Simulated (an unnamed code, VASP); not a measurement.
# Al26Pt (Al wire along [110], 3 atoms a period) in two plane-wave programs, part 2 of 3

One calculation is typed for both programs; each brings its own data sets. How far apart do they land? Of the first pair: The structure shown is the start of the unnamed-code relaxation below; VASP solves that cell, so the two are compared at the walk's first step.

VASP 6.6.1 and the unnamed code.

So far: Starting point; the unnamed code: relaxation, PBE.

## (3) VASP: single point, PBE, start cell, pair 1

Level of this step: PBE, zero-moment start; plane waves and PAW (Al, Pt) (VASP).

The same cell, functional, mesh and smearing now go to VASP, with its own data sets.

Lines of VASP's logs that name or quote its potential files are left out.

Input file INCAR:

```
SYSTEM = Al26Pt
PREC = Accurate
ENCUT = 400
EDIFF = 1E-06
NELM = 200
ISMEAR = -1
SIGMA = 0.1
LREAL = .FALSE.
ALGO = Normal
GGA = PE
NBANDS = 64
ISPIN = 2
MAGMOM = 0 -0 0 -0 0 -0 0 0 0 -0 -0 -0 0 0 -0 -0 -0 0 0 0 -0 -0 -0 0 0 0 -0
LASPH = .TRUE.
LMAXMIX = 4
LORBIT = 11
LWAVE = .FALSE.
LCHARG = .FALSE.
ISIF = 2
GGA_COMPAT = .FALSE.
KPAR = 2
```

Input file POSCAR:

```
Al26Pt
1.0
    8.8200000000      0.0000000000      0.0000000000
    0.0000000000      9.6570000000      0.0000000000
    0.0000000000      0.0000000000     22.5051610223
Al Pt
26 1
Direct
    0.3805687075      0.3522544268      0.0000000217
    0.6243501134      0.4999850885      0.0555555900
    0.3805687075      0.6477157502      0.0000000217
    0.3805687075      0.3522544268      0.1111111135
    0.6243501134      0.4999850885      0.1666666813
    0.3805687075      0.6477157502      0.1111111135
    0.3805687075      0.3522544268      0.2222222491
    0.6243501134      0.4999850885      0.2777778170
    0.3805687075      0.6477157502      0.2222222491
    0.3805687075      0.3522544268      0.3333333404
    0.6243501134      0.4999850885      0.3888889082
    0.3805687075      0.6477157502      0.3333333404
    0.3805687075      0.3522544268      0.4444444761
    0.3805687075      0.6477157502      0.4444444761
    0.3805687075      0.3522544268      0.5555555673
    0.6243501134      0.4999850885      0.6111111352
    0.3805687075      0.6477157502      0.5555555673
    0.3805687075      0.3522544268      0.6666667030
    0.6243501134      0.4999850885      0.7222222264
    0.3805687075      0.6477157502      0.6666667030
    0.3805687075      0.3522544268      0.7777777943
    0.6243501134      0.4999850885      0.8333333621
    0.3805687075      0.6477157502      0.7777777943
    0.3805687075      0.3522544268      0.8888889300
    0.6243501134      0.4999850885      0.9444444534
    0.3805687075      0.6477157502      0.8888889300
    0.6243501134      0.4999850885      0.5000000217
```

Input file KPOINTS:

```
Automatic mesh
0
Gamma
1 1 2
0 0 0
```

PAW data sets: Al and Pt (PBE family, release 64).

The run is started by

```bash
mpirun -np 4 vasp_std
```

Numbers of over 12 decimals in the logs are rounded to 6 here.

What it wrote:

```text
[banner, memory and clock lines left out]
running    4 mpi-ranks, on    1 nodes
 distrk:  each k-point on    2 cores,    2 groups
 distr:  one band on    1 cores,    2 groups

 POSCAR found type information on POSCAR AlPt
 POSCAR found :  2 types and      27 ions
|                                                                             |
|               ----> ADVICE to this user running VASP <----                  |
|                                                                             |
|     You have a (more or less) 'large supercell' and for larger cells it     |
|     might be more efficient to use real-space projection operators.         |
|     Therefore, try LREAL= Auto in the INCAR file.                           |
|     Mind: For very accurate calculation, you might also keep the            |
|     reciprocal projection scheme (i.e. LREAL=.FALSE.).                      |
|                                                                             |

 LDA part: xc-table for (Slater+PW92), standard interpolation
 POSCAR, INCAR and KPOINTS ok, starting setup
 FFT: planning ... GRIDC
 FFT: planning ... GRID_SOFT
 FFT: planning ... GRID
 WAVECAR not read
 entering main loop
       N       E                     dE             d eps       ncg     rms          rms(c)
DAV:   1     0.277281629908E+03    0.27728E+03   -0.20978E+04   512   0.753E+02
DAV:   2    -0.480075921721E+02   -0.32529E+03   -0.31428E+03   648   0.130E+02
DAV:   3    -0.847608687933E+02   -0.36753E+02   -0.33139E+02   792   0.373E+01
DAV:   4    -0.871682251674E+02   -0.24074E+01   -0.23823E+01   648   0.105E+01
DAV:   5    -0.872597220856E+02   -0.91497E-01   -0.91434E-01   752   0.258E+00    0.104E+01
DAV:   6    -0.828813185953E+02    0.43784E+01   -0.15057E+01   608   0.115E+01    0.596E+00
DAV:   7    -0.824781312512E+02    0.40319E+00   -0.39484E+00   672   0.112E+01    0.420E+00
DAV:   8    -0.812558757920E+02    0.12223E+01   -0.43400E+00   640   0.581E+00    0.206E+00
DAV:   9    -0.811802315315E+02    0.75644E-01   -0.95896E-01   584   0.292E+00    0.102E+00
DAV:  10    -0.811555959063E+02    0.24636E-01   -0.13492E-01   656   0.104E+00    0.570E-01
DAV:  11    -0.811474360540E+02    0.81599E-02   -0.40107E-02   584   0.546E-01    0.247E-01
DAV:  12    -0.811525761646E+02   -0.51401E-02   -0.67210E-03   624   0.230E-01    0.160E-01
DAV:  13    -0.811644133415E+02   -0.11837E-01   -0.12384E-02   560   0.251E-01    0.789E-02
DAV:  14    -0.811708494636E+02   -0.64361E-02   -0.18230E-03   608   0.135E-01    0.558E-02
DAV:  15    -0.811746953252E+02   -0.38459E-02   -0.79346E-04   560   0.966E-02    0.327E-02
DAV:  16    -0.811767289007E+02   -0.20336E-02   -0.58653E-04   544   0.881E-02    0.175E-02
DAV:  17    -0.811772901060E+02   -0.56121E-03   -0.20539E-04   576   0.541E-02    0.874E-03
DAV:  18    -0.811773986599E+02   -0.10855E-03   -0.80609E-05   576   0.302E-02    0.508E-03
DAV:  19    -0.811774045756E+02   -0.59157E-05   -0.11001E-05   512   0.123E-02    0.261E-03
DAV:  20    -0.811774055994E+02   -0.10238E-05   -0.18822E-06   488   0.518E-03    0.139E-03
DAV:  21    -0.811774061799E+02   -0.58048E-06   -0.45080E-07   352   0.255E-03
   1 F= -.81177406E+02 E0= -.80898152E+02  d E =-.558508E+00  mag=     0.0000
```

Hardware: 4 MPI ranks of Intel Xeon Platinum 8488C (Sapphire Rapids), shared host.

Parts of OUTCAR (step 3):

```text
ion  position               nearest neighbor table
   1  0.381  0.352  0.000-  24 2.50   4 2.50   3 2.85  25 2.87   2 2.87
   2  0.624  0.500  0.056-   5 2.50  25 2.50   4 2.87   6 2.87   1 2.87   3 2.87
   3  0.381  0.648  0.000-  26 2.50   6 2.50   1 2.85  25 2.87   2 2.87
   4  0.381  0.352  0.111-   1 2.50   7 2.50   6 2.85   2 2.87   5 2.87
   5  0.624  0.500  0.167-   2 2.50   8 2.50   7 2.87   4 2.87   6 2.87   9 2.87
   6  0.381  0.648  0.111-   3 2.50   9 2.50   4 2.85   2 2.87   5 2.87
   7  0.381  0.352  0.222-  10 2.50   4 2.50   9 2.85   5 2.87   8 2.87
   8  0.624  0.500  0.278-  11 2.50   5 2.50  10 2.87  12 2.87   7 2.87   9 2.87
   9  0.381  0.648  0.222-  12 2.50   6 2.50   7 2.85   5 2.87   8 2.87
  10  0.381  0.352  0.333-   7 2.50  13 2.50  12 2.85   8 2.87  11 2.87
  11  0.624  0.500  0.389-   8 2.50  27 2.50  10 2.87  12 2.87  13 2.87  14 2.87
  12  0.381  0.648  0.333-   9 2.50  14 2.50  10 2.85   8 2.87  11 2.87
  13  0.381  0.352  0.444-  15 2.50  10 2.50  14 2.85  27 2.87  11 2.87
  14  0.381  0.648  0.444-  17 2.50  12 2.50  13 2.85  27 2.87  11 2.87
  15  0.381  0.352  0.556-  13 2.50  18 2.50  17 2.85  27 2.87  16 2.87
  16  0.624  0.500  0.611-  19 2.50  27 2.50  18 2.87  20 2.87  15 2.87  17 2.87
  17  0.381  0.648  0.556-  14 2.50  20 2.50  15 2.85  27 2.87  16 2.87
  18  0.381  0.352  0.667-  21 2.50  15 2.50  20 2.85  19 2.87  16 2.87
  19  0.624  0.500  0.722-  16 2.50  22 2.50  18 2.87  20 2.87  21 2.87  23 2.87
  20  0.381  0.648  0.667-  23 2.50  17 2.50  18 2.85  19 2.87  16 2.87
  21  0.381  0.352  0.778-  18 2.50  24 2.50  23 2.85  22 2.87  19 2.87
  22  0.624  0.500  0.833-  25 2.50  19 2.50  21 2.87  23 2.87  24 2.87  26 2.87
  23  0.381  0.648  0.778-  20 2.50  26 2.50  21 2.85  22 2.87  19 2.87
  24  0.381  0.352  0.889-   1 2.50  21 2.50  26 2.85  25 2.87  22 2.87
  25  0.624  0.500  0.944-  22 2.50   2 2.50  24 2.87  26 2.87   1 2.87   3 2.87
  26  0.381  0.648  0.889-   3 2.50  23 2.50  24 2.85  25 2.87  22 2.87
  27  0.624  0.500  0.500-  16 2.50  11 2.50  15 2.87  17 2.87  13 2.87  14 2.87

  LATTYP: Found a simple orthorhombic cell.
 ALAT       =     8.8200000000
 B/A-ratio  =     1.0948979592
 C/A-ratio  =     2.5516055581

 Subroutine GETGRP returns: Found  4 space group operations
 (whereof  2 operations were pure point group operations)

The static configuration has the point symmetry C_1h.
 The point group associated with its full space group is C_2v.

 Found      2 irreducible k-points:

   k-points           NKPTS =      2   k-points in BZ     NKDIM =      2   number of bands    NBANDS=     64

   dimension x,y,z NGX =    60 NGY =   64 NGZ =  150
   dimension x,y,z NGXF=   120 NGYF=  128 NGZF=  300

   ENCUT  =  400.0 eV  29.40 Ry    5.42 a.u.  14.38 15.75 36.70*2*pi/ulx,y,z

   NELECT =      88.0000    total number of electrons

 k-points in reciprocal lattice and weights: Automatic mesh
   0.00000000  0.00000000  0.00000000       0.500
   0.00000000  0.00000000  0.50000000       0.500

 average (electrostatic) potential at core
       1 -81.9167       2 -82.0076       3 -81.9167       4 -81.9384       5 -82.0128
       6 -81.9384       7 -81.9383       8 -81.8653       9 -81.9383      10 -81.8796
      11 -81.9173      12 -81.8796      13 -82.0905      14 -82.0905      15 -82.0905
      16 -81.9173      17 -82.0905      18 -81.8796      19 -81.8653      20 -81.8796
      21 -81.9383      22 -82.0128      23 -81.9383      24 -81.9384      25 -82.0076
      26 -81.9384      27 -74.9464

 E-fermi :  -1.4978

 spin component 1
 k-point     1 :       0.0000    0.0000    0.0000
  band No.  band energies     occupation
    ...
     41      -1.9674      0.99095
     42      -1.9234      0.98602
     43      -1.7184      0.90079
     44      -1.5685      0.66977
     45      -1.5107      0.53227
     46      -1.3311      0.15879
     47      -1.1819      0.04075
     48      -1.1304      0.02476
     49      -1.0205      0.00839
     50      -0.6273      0.00017
    ...

 k-point     2 :       0.0000    0.0000    0.5000
  band No.  band energies     occupation
    ...
     40      -2.0836      0.99715
     41      -1.8511      0.97163
     42      -1.7003      0.88340
     43      -1.6075      0.74973
     44      -1.5333      0.58786
     45      -1.4500      0.38280
     46      -1.2356      0.06774
     47      -1.1689      0.03596
     48      -1.1139      0.02107
     49      -0.9146      0.00292
    ...

 spin component 2
 k-point     1 :       0.0000    0.0000    0.0000
  band No.  band energies     occupation
    ...
     41      -1.9674      0.99095
     42      -1.9234      0.98602
     43      -1.7184      0.90079
     44      -1.5685      0.66976
     45      -1.5107      0.53226
     46      -1.3311      0.15879
     47      -1.1819      0.04075
     48      -1.1304      0.02476
     49      -1.0205      0.00839
     50      -0.6273      0.00017
    ...

 k-point     2 :       0.0000    0.0000    0.5000
  band No.  band energies     occupation
    ...
     40      -2.0836      0.99715
     41      -1.8511      0.97163
     42      -1.7003      0.88340
     43      -1.6075      0.74973
     44      -1.5333      0.58785
     45      -1.4500      0.38279
     46      -1.2356      0.06774
     47      -1.1689      0.03596
     48      -1.1139      0.02107
     49      -0.9145      0.00292
    ...

  Total       -5.5177781     -2.6221936     -8.3560958      0.0000000      0.0000000      0.0000000
  in kB       -4.6119211     -2.1917065     -6.9842705      0.0000000      0.0000000      0.0000000
  external PRESSURE =      -4.5959660 kB  Pullay stress =       0.0000000 kB

  energy-cutoff  :      400.00
  volume of cell :     1916.87
      direct lattice vectors                 reciprocal lattice vectors
     8.820000000  0.000000000  0.000000000     0.113378685  0.000000000  0.000000000
     0.000000000  9.657000000  0.000000000     0.000000000  0.103551828  0.000000000
     0.000000000  0.000000000 22.505161022     0.000000000  0.000000000  0.044434252

 POSITION                                       TOTAL-FORCE (eV/Angst)
 -----------------------------------------------------------------------------------
      3.35662      3.40172      0.00000        -0.033023     -0.021186      0.000000
      5.50677      4.82836      1.25029        -0.005260      0.000000     -0.042398
      3.35662      6.25499      0.00000        -0.033023      0.021186      0.000000
      3.35662      3.40172      2.50057         0.006554     -0.035979     -0.032951
      5.50677      4.82836      3.75086        -0.005886      0.000000     -0.032662
      3.35662      6.25499      2.50057         0.006554      0.035979     -0.032951
      3.35662      3.40172      5.00115        -0.017152     -0.043242      0.061868
      5.50677      4.82836      6.25143         0.088683      0.000000      0.096993
      3.35662      6.25499      5.00115        -0.017152      0.043242      0.061868
      3.35662      3.40172      7.50172         0.021693     -0.064545     -0.108619
      5.50677      4.82836      8.75201         0.172940      0.000000      0.437901
      3.35662      6.25499      7.50172         0.021693      0.064545     -0.108619
      3.35662      3.40172     10.00229         0.407436      0.144648      0.142044
      3.35662      6.25499     10.00229         0.407436     -0.144648      0.142044
      3.35662      3.40172     12.50287         0.407436      0.144648     -0.142044
      5.50677      4.82836     13.75315         0.172940      0.000000     -0.437901
      3.35662      6.25499     12.50287         0.407436     -0.144648     -0.142044
      3.35662      3.40172     15.00344         0.021693     -0.064545      0.108619
      5.50677      4.82836     16.25373         0.088683      0.000000     -0.096993
      3.35662      6.25499     15.00344         0.021693      0.064545      0.108619
      3.35662      3.40172     17.50401        -0.017152     -0.043242     -0.061868
      5.50677      4.82836     18.75430        -0.005886      0.000000      0.032662
      3.35662      6.25499     17.50401        -0.017152      0.043242     -0.061868
      3.35662      3.40172     20.00459         0.006554     -0.035979      0.032951
      5.50677      4.82836     21.25487        -0.005260      0.000000      0.042398
      3.35662      6.25499     20.00459         0.006554      0.035979      0.032951
      5.50677      4.82836     11.25258        -2.109028      0.000000      0.000000
 -----------------------------------------------------------------------------------
    total drift:                               -0.000163      0.000001      0.000197

  FREE ENERGIE OF THE ION-ELECTRON SYSTEM (eV)
  ---------------------------------------------------
  free  energy   TOTEN  =       -81.1774061799 eV

  energy  without entropy=      -80.6188976863  energy(sigma->0) =      -80.89815193

 total charge
# of ion       s       p       d       tot
------------------------------------------
    1        0.463   0.331   0.000   0.794
    2        0.452   0.339   0.000   0.791
    3        0.463   0.331   0.000   0.794
    4        0.463   0.331   0.000   0.794
    5        0.457   0.335   0.000   0.792
    6        0.463   0.331   0.000   0.794
    7        0.463   0.330   0.000   0.793
    8        0.457   0.339   0.000   0.797
    9        0.463   0.330   0.000   0.793
   10        0.464   0.333   0.000   0.796
   11        0.463   0.321   0.000   0.783
   12        0.464   0.333   0.000   0.796
   13        0.466   0.314   0.000   0.780
   14        0.466   0.314   0.000   0.780
   15        0.466   0.314   0.000   0.780
   16        0.463   0.321   0.000   0.783
   17        0.466   0.314   0.000   0.780
   18        0.464   0.333   0.000   0.796
   19        0.457   0.339   0.000   0.797
   20        0.464   0.333   0.000   0.796
   21        0.463   0.330   0.000   0.793
   22        0.457   0.335   0.000   0.792
   23        0.463   0.330   0.000   0.793
   24        0.463   0.331   0.000   0.794
   25        0.452   0.339   0.000   0.791
   26        0.463   0.331   0.000   0.794
   27        0.689   0.333   8.168   9.190
--------------------------------------------------
tot         12.693   8.897   8.168  29.757

 magnetization (x)
# of ion       s       p       d       tot
------------------------------------------
    1        0.000  -0.000   0.000   0.000
    2       -0.000  -0.000   0.000  -0.000
    3        0.000  -0.000   0.000   0.000
    4       -0.000   0.000   0.000  -0.000
    5       -0.000   0.000   0.000   0.000
    6       -0.000   0.000   0.000  -0.000
    7       -0.000  -0.000   0.000  -0.000
    8        0.000   0.000   0.000   0.000
    9       -0.000  -0.000   0.000  -0.000
   10        0.000   0.000   0.000   0.000
   11        0.000   0.000   0.000   0.000
   12        0.000   0.000   0.000   0.000
   13        0.000   0.000   0.000   0.000
   14        0.000   0.000   0.000   0.000
   15        0.000   0.000   0.000   0.000
   16        0.000   0.000   0.000   0.000
   17        0.000   0.000   0.000   0.000
   18        0.000   0.000   0.000   0.000
   19        0.000   0.000   0.000   0.000
   20        0.000   0.000   0.000   0.000
   21       -0.000  -0.000   0.000  -0.000
   22       -0.000   0.000   0.000   0.000
   23       -0.000  -0.000   0.000  -0.000
   24       -0.000   0.000   0.000  -0.000
   25       -0.000  -0.000   0.000  -0.000
   26       -0.000   0.000   0.000  -0.000
   27       -0.000   0.000  -0.000  -0.000
--------------------------------------------------
tot          0.000   0.000  -0.000   0.000
```

## (4) Comparison

Known differences besides the potentials themselves: the data sets hold 96 valence electrons in the unnamed code (on its default PAW (the set named soft_2) files) and 88 in VASP; the cutoff is 350 eV in the unnamed code and 400 eV in VASP; the unnamed code's log warns that its cutoff lies below the recommended one. Total energies have different zeros and are not compared.

Forces on 7 of the 27 atoms, those with the largest forces and the largest differences (eV/Å; atoms numbered as in POSCAR):

```csv
atom,"unnamed code x, y, z","VASP x, y, z"
Al11,"0.172, 0.000, 0.446","0.173, 0.000, 0.438"
Al13,"0.405, 0.144, 0.139","0.407, 0.145, 0.142"
Al14,"0.405, -0.144, 0.139","0.407, -0.145, 0.142"
Al15,"0.405, 0.144, -0.139","0.407, 0.145, -0.142"
Al16,"0.172, 0.000, -0.446","0.173, 0.000, -0.438"
Al17,"0.405, -0.144, -0.139","0.407, -0.145, -0.142"
Pt27,"-2.101, 0.000, 0.000","-2.109, 0.000, 0.000"
```

The forces differ by 2.0 meV/Å r.m.s., which is 0.8 % of the r.m.s. force of 0.269 eV/Å (both taken over all components). Moments aren't recorded for both runs of this pair, so they may hold unlike magnetic states.

## (5) the unnamed code: relaxation, PBE

This run makes the geometry at which the two programs are then compared.

The structure compared here is the end of the unnamed-code relaxation.

This is the run of step 2 again, met here at its other cell.

(Continued in part 3 of 3.)

[Lines on the potential files, build, host, timing and source positions are cut from VASP's logs without a mark.]

[Logs are printed without paths, hosts, clocks, repeated set-up lines and the standing remarks that a program may print on its own settings, such as how far it seeks lower states.]

[Hosts, paths, dates, database ids (printed as entryN), source tags and the programs' standing remarks are cut or masked in the printed files.]

[VASP runs that did not converge can be left out without a line of their own.]
